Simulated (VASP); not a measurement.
A 63-atom supercell of SiC (zinc blende) holds O on the C site with a neighbouring Si vacancy in charge state +1. Its energy is computed twice at fixed atoms, with the total moment held at 1 and at 3 μB, each time at that state's own PBE geometry. The numbers are results of HSE06 screened hybrid, VASP's PBE PAW potentials (set 64) (plane waves; VASP 6.6.1), not measurements. Settings: PREC = Normal, LREAL = Auto, ISYM = 0, NELECT = 253.0, EDIFF = 1E-5, 400 eV cut-off, 1×1×1 Γ-centred mesh, Gaussian smearing of 0.050 eV, potentials Si C O.

The cell is charged, with a uniform compensating background. The supercell is sampled at Γ alone, which is coarse: total energies, pressure and levels can be off, energies of defects by several tenths of an eV.

Q: Which spin state lies lower, and by how much?

A: The state with 1 μB lies lower, by 0.34 eV.

The cell is a supercell with a defect, built from SiC (zinc blende). The cell's shape and the atoms' positions come from PBE, with no relaxation under HSE06. The state with 1 μB is a single determinant that can mix in higher spin, so the difference needn't be that between pure doublet and quartet.
